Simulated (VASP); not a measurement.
A run of VASP 6.6.1 is set up as follows.

Contents of INCAR:

```
SYSTEM = GeRh3
PREC = Accurate
ENCUT = 520
EDIFF = 1E-6
ISMEAR = -1
SIGMA = 0.05
LREAL = .False.
LASPH = .True.
NELM = 100
ALGO = Fast
ISIF = 2
LWAVE = .False.
LCHARG = .False.
GGA = PE
NBANDS = 100
```

KPOINTS

```
Automatic mesh
0
Gamma
  4 4 1
  0 0 0
```

The input POSCAR:

```
GeRh3
1.0
    3.9069730000      0.0000000000      0.0000000000
    0.0645400000      3.8849050000      0.0000000000
    0.0000000000      0.0000000000     21.8895350000
Rh Ge
9 3
Direct
    0.0113822662      0.5035914649      0.0503211695
    0.0481894360      0.4896060521      0.2209795685
    0.9951024383      0.5062386339      0.3994743607
    0.5292156554      0.0157223922      0.0469180821
    0.5562791779      1.0053342360      0.2135584881
    0.4924063370     -0.0100908516      0.3926294917
    0.4702062156      0.5118222968      0.1353770649
    0.4993027553      0.4657362278      0.3100865322
    0.5032081908      0.4668451352      0.4901320197
    0.9712906656      0.0113820029      0.1354551387
    0.9822801086      0.9544799680      0.3055108754
    0.9251700216      0.9490347898      0.4746822169
```

Potentials or basis: VASP PAW PBE potentials, release 64 (Rh_pv, Ge_d).

Launch:

```sh
$ cat potpaw_PBE.64/Rh_pv/POTCAR potpaw_PBE.64/Ge_d/POTCAR > POTCAR
$ mpirun -np 1 vasp_std > vasp.out
```

Predict the band gap on the k mesh.

none (metal or under the smearing width).

What does it give for the largest force?

2.084 eV/Å.

Forces in eV/Å, atoms in the order of the input:
```
Rh  -0.360 -0.062  0.408
Rh  -1.069  0.193  0.666
Rh   0.247 -1.079 -0.465
Rh  -0.095  0.041  0.715
Rh  -0.996 -0.327  1.664
Rh  -0.516 -0.066  0.280
Rh   1.081 -0.061 -1.780
Rh   0.252  0.511 -0.373
Rh  -0.190  0.024 -0.866
Ge   1.043 -0.187 -1.293
Ge   0.028  0.223  0.168
Ge   0.575  0.790  0.877
```

Caveat: the k mesh is coarse (spacing up to 0.40 Å⁻¹), so the values aren't converged.

Run time: the PBE single point behind this (12 atoms in its input) needed 16 min of wall time on one MPI rank of Intel Xeon Platinum 8488C (Sapphire Rapids). The host was shared with other jobs.
